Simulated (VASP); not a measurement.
These are PBE GGA, VASP's PBE PAW potentials (set 64) (plane waves; VASP) values and carry that method's errors.

VASP input:

File KPOINTS:
```
Automatic mesh
0
G
  5 6 1
0 0 0
```

File POSCAR:
```
Ta16C
1
    6.6175636835     0.0000000000     0.0000000000
    3.3087818417     4.6793244003     0.0000000000
    0.0000000000     0.0000000000    21.0562423975
Ta C
16 1
Direct
  0.7498629403   0.5002741193   0.3401722062
  0.2501370597   0.4997258807   0.3401722062
  0.7516815264   0.0000000000   0.3400374574
  0.2483184736   0.0000000000   0.3400374574
  0.0000000000   0.0000000000   0.4465955849
  0.5000000000   0.0000000000   0.4449745514
  0.0000000000   0.5000000000   0.4459529702
  0.5000000000   0.5000000000   0.4459529702
  0.7491981714   0.5016036572   0.5592858585
  0.2508018286   0.4983963428   0.5592858585
  0.7420875224   0.0000000000   0.5560877353
  0.2579124776   0.0000000000   0.5560877353
  0.0000000000   0.0000000000   0.6590755683
  0.5000000000   0.0000000000   0.6646371816
  0.0000000000   0.5000000000   0.6677193225
  0.5000000000   0.5000000000   0.6677193225
  0.0000000000   0.0000000000   0.7500190137
```

### INCAR
```
SYSTEM = Ta16C
PREC = Normal
ENCUT = 400
EDIFF = 1E-6
NELM = 100
ALGO = Normal
LREAL = .FALSE.
LASPH = .TRUE.
ISMEAR = 1
SIGMA = 0.1
GGA = PE
LMAXMIX = 6
LWAVE = .FALSE.
LCHARG = .FALSE.
NELMIN = 4
LDIPOL = .TRUE.
IDIPOL = 3
DIPOL = 0.5 0.5 0.5
LVHAR = .TRUE.
LORBIT = 11
```

POTCAR, in this order: Ta C (PBE.64 set). Program: vasp_std. Read from the step before: WAVECAR.

Output

File OSZICAR:
```
       N       E                     dE             d eps       ncg     rms          rms(c)
DAV:   1    -0.186495874711E+03   -0.18650E+03   -0.11676E-02  2554   0.285E-01    0.238E-01
DAV:   2    -0.186721803830E+03   -0.22593E+00   -0.92200E-01  3018   0.268E+00    0.222E+00
DAV:   3    -0.186494848806E+03    0.22696E+00   -0.88130E-01  3136   0.256E+00    0.291E-01
DAV:   4    -0.186492686047E+03    0.21628E-02   -0.36132E-02  2429   0.520E-01    0.830E-02
DAV:   5    -0.186492921760E+03   -0.23571E-03   -0.37094E-03  2592   0.185E-01    0.249E-02
DAV:   6    -0.186492925558E+03   -0.37983E-05   -0.24841E-04  2293   0.504E-02    0.142E-02
DAV:   7    -0.186492925972E+03   -0.41383E-06   -0.28058E-05  2920   0.154E-02    0.997E-03
DAV:   8    -0.186492927035E+03   -0.10630E-05   -0.78351E-06  1992   0.821E-03    0.505E-03
DAV:   9    -0.186492929901E+03   -0.28659E-05   -0.27136E-06  1322   0.562E-03    0.222E-03
DAV:  10    -0.186492931108E+03   -0.12065E-05   -0.75184E-07  1047   0.332E-03    0.148E-03
DAV:  11    -0.186492932252E+03   -0.11448E-05   -0.26933E-07  1023   0.178E-03    0.107E-03
DAV:  12    -0.186492934021E+03   -0.17681E-05   -0.23338E-07  1039   0.148E-03    0.796E-04
DAV:  13    -0.186492934726E+03   -0.70588E-06   -0.10955E-07   993   0.110E-03
   1 F= -.18649293E+03 E0= -.18649230E+03  d E =-.190716E-02
```

### OUTCAR
```
------------------------ aborting loop because EDIFF is reached ----------------------------------------
  FORCE on cell =-STRESS in cart. coord.  units (eV):
  Direction    XX          YY          ZZ          XY          YZ          ZX
  --------------------------------------------------------------------------------------
  Total       -8.9435478     -8.9427557     -0.6105062      0.0000000      0.0000000      0.0000000
  in kB      -21.9764863    -21.9745401     -1.5001631      0.0000000      0.0000000      0.0000000
  external PRESSURE =     -15.1503965 kB  Pullay stress =       0.0000000 kB
  volume of cell :      652.02
      direct lattice vectors                 reciprocal lattice vectors
     6.617563684  0.000000000  0.000000000     0.151113015 -0.106853032  0.000000000
     3.308781842  4.679324400  0.000000000     0.000000000  0.213706064  0.000000000
     0.000000000  0.000000000 21.056242398     0.000000000  0.000000000  0.047491854
 POSITION                                       TOTAL-FORCE (eV/Angst)
 -----------------------------------------------------------------------------------
      6.61756      2.34094      7.16275         0.000000     -0.008069      0.009883
      3.30878      2.33838      7.16275        -0.000000      0.008069      0.009883
      4.97430      0.00000      7.15991         0.000372      0.000000     -0.004376
      1.64326      0.00000      7.15991        -0.000372      0.000000     -0.004376
      0.00000      0.00000      9.40362         0.000000      0.000000      0.014312
      3.30878      0.00000      9.36949         0.000000      0.000000      0.017450
      1.65439      2.33966      9.39009         0.000000      0.000000      0.013772
      4.96317      2.33966      9.39009         0.000000      0.000000      0.013772
      6.61756      2.34717     11.77646        -0.000000      0.011984     -0.007074
      3.30878      2.33216     11.77646         0.000000     -0.011984     -0.007074
      4.91081      0.00000     11.70912        -0.009133     -0.000000      0.006707
      1.70675      0.00000     11.70912         0.009133      0.000000      0.006707
      0.00000      0.00000     13.87765         0.000000      0.000000     -0.027878
      3.30878      0.00000     13.99476         0.000000      0.000000     -0.025238
      1.65439      2.33966     14.05966         0.000000      0.000000     -0.009730
      4.96317      2.33966     14.05966         0.000000      0.000000     -0.009730
      0.00000      0.00000     15.79258         0.000000      0.000000      0.002988
 -----------------------------------------------------------------------------------
    total drift:                                0.000019      0.000027      0.001283
  FREE ENERGIE OF THE ION-ELECTRON SYSTEM (eV)
  ---------------------------------------------------
  free  energy   TOTEN  =      -186.4929347264 eV

  energy  without entropy=     -186.4910275679  energy(sigma->0) =     -186.49229901

 total charge

# of ion       s       p       d       tot
------------------------------------------
    1        0.722   0.515   3.285   4.521
    2        0.722   0.515   3.285   4.521
    3        0.722   0.513   3.287   4.522
    4        0.722   0.513   3.287   4.522
    5        0.717   0.737   3.361   4.814
    6        0.721   0.742   3.403   4.866
    7        0.717   0.739   3.354   4.809
    8        0.717   0.739   3.354   4.809
    9        0.709   0.739   3.333   4.781
   10        0.709   0.739   3.333   4.781
   11        0.718   0.727   3.379   4.824
   12        0.718   0.727   3.379   4.824
   13        0.770   0.758   3.758   5.287
   14        0.710   0.520   3.278   4.508
   15        0.704   0.501   3.214   4.418
   16        0.704   0.501   3.214   4.418
   17        0.994   1.180   0.000   2.175
--------------------------------------------------
tot         12.495  11.403  53.501  77.399
```
(Selected blocks of OUTCAR.)

The cell is fixed in this static run, and its stress is that of a slab with vacuum, not a bulk pressure.

The cell is a thin slab with vacuum, built from Ta (bcc): (110) face, with C on top of a Ta atom. Symmetry makes the lateral force on C zero there, so the small forces don't show that this site is stable or the preferred one.
